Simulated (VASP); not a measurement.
A convergence study with VASP on LaAlO₃ (space group no. 221 when undisturbed): a few settings are varied, all else stays as given below, so the limit is that of these other settings. One atom is moved off its site, so that forces are finite.

```xyz
5
Lattice="3.8291 0.0000 0.0000 0.0000 3.8291 0.0000 0.0000 0.0000 3.8291" Properties=species:S:1:pos:R:3 pbc="T T T"
La     0.0000     0.0000     0.0500
Al     1.9145     1.9145     1.9145
O      1.9145     0.0000     1.9145
O      0.0000     1.9145     1.9145
O      1.9145     1.9145     0.0000
```

These are PBE GGA, VASP's PBE PAW potentials (set 64) (plane waves; VASP) values and carry that method's errors. The last row used: 400 eV cut-off, 7×7×7 Γ-centred mesh, Fermi-Dirac smearing of 0.020 eV, potentials La Al O.

Gaps are read on the run's mesh, which can miss a band edge.

```csv
setting,E (eV/atom),pressure (GPa),largest force (eV/Å),gap on the mesh (eV),irreducible k-points
EDIFF = 1E-01,-8.0106,-8.66,0.175,3.612,40
EDIFF = 1E-02,-8.0115,-5.81,0.176,3.550,40
EDIFF = 1E-03,-8.0118,-7.69,0.193,3.557,40
EDIFF = 1E-04,-8.0118,-7.75,0.185,3.564,40
EDIFF = 1E-05,-8.0118,-7.66,0.183,3.565,40
EDIFF = 1E-06,-8.0118,-7.64,0.184,3.565,40
EDIFF = 1E-07,-8.0118,-7.63,0.185,3.565,40
EDIFF = 1E-08,-8.0118,-7.63,0.185,3.565,40
EDIFF = 1E-10,-8.0118,-7.63,0.185,3.565,40
EDIFF = 1E-12,-8.0118,-7.63,0.185,3.565,40
```

To the digits shown, the energy is settled from EDIFF = 1E-03 on, the pressure and the largest force only from 1E-07 on.

Left out are rungs that failed or repeat a setting and relaxations that didn't move; long series are thinned to 24 rows.

The structure is a typed LaAlO3 crystal (space group no. 221). The cell was not relaxed at this level, it is distorted from the ideal structure.
